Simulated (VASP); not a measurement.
# CrSO4 (I-4) in VASP: single point with PBE

Aim: the single point of CrSO4 with PBE.

Program: VASP 6.6.1. These are calculated values, not measurements. Logs are shortened: lines on timing, memory, paths and dates and some standing lists are left out, and cuts for length are marked.

## 1. The cell of the first run

Symmetry: I-4, No. 82, tetragonal system. Conventional cell: a = 4.609 Å, b = 4.609 Å, c = 7.084 Å, α = 90.00°, β = 90.00°, γ = 90.00°. Within 2.0 Å of S (site symmetry -4) lie 4 O at 1.54 Å. Within 2.1 Å of Cr (site symmetry -4) lie 4 O at 1.60 Å. O (site symmetry 1) has 1 S at 1.54 Å and 1 Cr at 1.60 Å within 2.0 Å.

## 2. Single point, PBE

INCAR reads:

```
ALGO = Normal
EDIFF = 1E-6
ENCUT = 600
GGA = PE
GGA_COMPAT = F
ISIF = 2
ISMEAR = -1
LASPH = T
LCHARG = T
LELF = T
LREAL = F
LVHAR = T
LWAVE = F
NBANDS = 30
NELM = 120
PREC = Accurate
SIGMA = 0.1
```

KPOINTS reads:

```
k-points
0
Gamma
  5 5 5
```

POSCAR reads:

```
CrSO4
1.0
    0.0000000000      4.6094500000      0.0000000000
    4.6094500000      0.0000000000      0.0000000000
    2.3047250000      2.3047250000     -3.5417830000
S Cr O
1 1 4
Direct
    0.0000000000      0.0000000000      0.0000000000
    0.7500000000      0.2500000000      0.5000000000
    0.3640000000      0.0020000000      0.7400000000
    0.9980000000      0.1040000000      0.2600000000
    0.8960000000      0.2580000000      0.7400000000
    0.7420000000      0.6360000000      0.2600000000
```

Potentials or basis: VASP PAW PBE potentials, release 64 (S, Cr_pv, O).

Launch:

```sh
$ cat potpaw_PBE.64/S/POTCAR potpaw_PBE.64/Cr_pv/POTCAR potpaw_PBE.64/O/POTCAR > POTCAR
$ mpirun -np 1 vasp_std > vasp.out
```

OUTCAR:

```text
EDIFF = 1E-6
   ENCUT = 600
   GGA = PE
   ISIF = 2
   ISMEAR = -1
   LASPH = T
   LREAL = F
   NELM = 120
   PREC = Accurate

 ion  position               nearest neighbor table
   1  0.000  0.000  0.000-   3 1.54   4 1.54   6 1.54   5 1.54   2 2.91   2 2.91   2 2.91   2 2.91

   2  0.750  0.250  0.500-   4 1.60   3 1.60   5 1.60   6 1.60   1 2.91   1 2.91   1 2.91   1 2.91

   3  0.364  0.002  0.740-   1 1.54   2 1.60
   4  0.998  0.104  0.260-   1 1.54   2 1.60
   5  0.896  0.258  0.740-   1 1.54   2 1.60
   6  0.742  0.636  0.260-   1 1.54   2 1.60

  LATTYP: Found a body centered tetragonal cell.
 ALAT       =     4.6094500000
 C/A-ratio  =     1.5367486360

  Lattice vectors:

 A1 = (  -2.3047250000,   2.3047250000,   3.5417830000)
 A2 = (   2.3047250000,  -2.3047250000,   3.5417830000)
 A3 = (   2.3047250000,   2.3047250000,  -3.5417830000)

Analysis of symmetry for initial positions (statically):
=====================================================================
 Subroutine PRICEL returns:
 Original cell was already a primitive cell.

 Routine SETGRP: Setting up the symmetry group for a
 body centered tetragonal supercell.

 Subroutine GETGRP returns: Found  4 space group operations
 (whereof  4 operations were pure point group operations)
 out of a pool of 16 trial point group operations.

The static configuration has the point symmetry S_4 .

Analysis of symmetry for dynamics (positions and initial velocities):
=====================================================================
 Subroutine PRICEL returns:
 Original cell was already a primitive cell.

 Routine SETGRP: Setting up the symmetry group for a
 body centered tetragonal supercell.

 Subroutine GETGRP returns: Found  4 space group operations
 (whereof  4 operations were pure point group operations)
 out of a pool of 16 trial point group operations.

The dynamic configuration has the point symmetry S_4 .

 Subroutine INISYM returns: Found  4 space group operations
 (whereof  4 operations are pure point group operations),
 and found     1 'primitive' translations

----------------------------------------------------------------------------------------

                                     Primitive cell

[... 92 lines left out ...]
   ENCUT  =  600.0 eV  44.10 Ry    6.64 a.u.   9.21  9.21  9.61*2*pi/ulx,y,z
   NELM   =    120;   NELMIN=  2; NELMDL= -5     # of ELM steps
   EDIFF  = 0.1E-05   stopping-criterion for ELM
   LREAL  =      F    real-space projection
   EDIFFG = 0.1E-04   stopping-criterion for IOM
   NSW    =      0    number of steps for IOM
   IBRION =     -1    ionic relax: 0-MD 1-quasi-New 2-CG
   NFREE  =      0    steps in history (QN), initial steepest desc. (CG)
   ISIF   =      2    stress and relaxation
   ISYM   =      2    0-nonsym 1-usesym 2-fastsym
   POTIM  = 0.5000    time-step for ionic-motion
   TEBEG  =    0.0;   TEEND  =   0.0 temperature during run
   PSTRESS=    0.0 pullay stress
   NELECT =      42.0000    total number of electrons
   NUPDOWN=      -1.0000    fix difference up-down
   EMIN   =  10.00;   EMAX   =-10.00  energy-range for DOS
   EFERMI =   0.00;   METHOD = LEGACY
   ISMEAR =    -1;   SIGMA  =   0.10  broadening in eV -4-tet -1-fermi 0-gaus
   EFERMI_NEDOS =   21; number of points for ismear=-14 and -15
   IALGO  =     38    algorithm
   IMIX   =      4    mixing-type and parameters
     AMIX     =   0.40;   BMIX     =  1.00
     AMIX_MAG =   1.60;   BMIX_MAG =  1.00
  volume/ion in A,a.u.               =      12.54        84.64
  Fermi-wavevector in a.u.,A,eV,Ry     =   1.347880  2.547124 24.718797  1.816780
  Thomas-Fermi vector in A             =   2.475594
   LORBIT       =      0    0 simple, 1 ext, 2 COOP (PROOUT), +10 PAW based schemes
   GGA     = PE    functional components
   LHFCALC =     F    Hartree Fock is set to
   AEXX    =    0.0000 exact exchange contribution
   IVDW    =     0    specifies the selected vdW correction
   LEPSILON=     F    determine dielectric tensor
   LRPA    =     F    only Hartree local field effects (RPA)
 non-spin polarized calculation
  energy-cutoff  :      600.00
  volume of cell :       75.25
 maximum number of plane-waves:      2527
 NGX is ok and might be reduce to    40
   NGX = 19   NGY = 19   NGZ = 19

 number of electron      41.9999995 magnetization

 Free energy of the ion-electron system (eV)
  ---------------------------------------------------
  ext. energy  EPLUGINS =         0.00000000
  ---------------------------------------------------
  free energy    TOTEN  =       -34.19046154 eV

  energy without entropy =      -34.10917166  energy(sigma->0) =      -34.14981660

 E-fermi :   6.5553     XC(G=0):  -9.3956

 val. band max:        6.4277619493   @ k =   0.2000   0.2000   0.0000
 cond. band min:       6.5757647160   @ k =   0.0000   0.0000   0.2000
 fundamental gap:      0.1480027667
 Fermi energy:         6.5553131705

 k-point     1 :       0.0000    0.0000    0.0000
  band No.  band energies     occupation
      1     -38.0256      2.00000
      2     -38.0256      2.00000
      3     -37.8998      2.00000
      4     -21.1275      2.00000
      5     -17.4497      2.00000
      6     -17.2485      2.00000
[... 682 lines left out ...]
     29      12.7441      0.00000
     30      13.0252      0.00000

------------------------ aborting loop because EDIFF is reached ----------------------------------------

  FORCE on cell =-STRESS in cart. coord.  units (eV):
  Direction    XX          YY          ZZ          XY          YZ          ZX
  --------------------------------------------------------------------------------------
  -------------------------------------------------------------------------------------
  Total       28.4453598     28.4453598     24.6029260      0.0000032     -0.0000000      0.0000000
  in kB      605.6222849    605.6222849    523.8140913      0.0000675     -0.0000000      0.0000000
  external PRESSURE =     578.3528870 kB  Pullay stress =       0.0000000 kB

 VOLUME and BASIS-vectors are now :
 -----------------------------------------------------------------------------
  energy-cutoff  :      600.00
  volume of cell :       75.25
      direct lattice vectors                 reciprocal lattice vectors
     0.000000000  4.609450000  0.000000000     0.000000000  0.216945623  0.141171834
     4.609450000  0.000000000  0.000000000     0.216945623  0.000000000  0.141171834
     2.304725000  2.304725000 -3.541783000     0.000000000  0.000000000 -0.282343667

 POSITION                                       TOTAL-FORCE (eV/Angst)
 -----------------------------------------------------------------------------------
      0.00000      0.00000      0.00000         0.000000     -0.000000      0.000000
      2.30472      4.60945     -1.77089         0.000000      0.000000      0.000000
      1.71472      3.38334     -2.62092        -4.205092     -4.757216     -3.689683
      1.07861      5.19946     -0.92086        -4.757216      4.205092      3.689683
      2.89473      5.83556     -2.62092         4.205092      4.757216     -3.689683
      3.53084      4.01944     -0.92086         4.757216     -4.205092      3.689683
 -----------------------------------------------------------------------------------
    total drift:                               -0.000000      0.000000     -0.000001

  FREE ENERGIE OF THE ION-ELECTRON SYSTEM (eV)
  ---------------------------------------------------
  free  energy   TOTEN  =       -34.1904615409 eV

  energy  without entropy=      -34.1091716636  energy(sigma->0) =      -34.14981660
```

stdout:

```text
POSCAR found type information on POSCAR S CrO
 POSCAR found :  3 types and       6 ions
 scaLAPACK will be used
 LDA part: xc-table for (Slater+PW92), standard interpolation
 POSCAR, INCAR and KPOINTS ok, starting setup
 FFT: planning ... GRIDC
 FFT: planning ... GRID_SOFT
 FFT: planning ... GRID
 WAVECAR not read
 entering main loop
```

Run time: 65 s. Hardware: 1 thread of Intel Xeon (Emerald Rapids), shared host; peak memory 0.26 GiB.

Results:

| Property | Result |
| --- | --- |
| Free energy | -34.1905 eV |
| Pressure | 57.8 GPa |
| Largest force | 7.344 eV/Å |
| Band gap on the k mesh | 0.07 eV (least direct gap 0.34 eV) |

Forces in eV/Å, atoms in the order of the input:
```
S    0.000  0.000  0.000
Cr   0.000  0.000  0.000
O   -4.205 -4.757 -3.690
O   -4.757  4.205  3.690
O    4.205  4.757 -3.690
O    4.757 -4.205  3.690
```

Caveat: the stress differs along the axes, from 52 to 61 GPa; the smearing spreads over this small gap; the run has no spin polarisation; forces of over 1 eV/Å act on the atoms, so gaps and moduli don't describe the material at rest.

The gap in the log of VASP goes by the Fermi energy; the results here count the filled bands.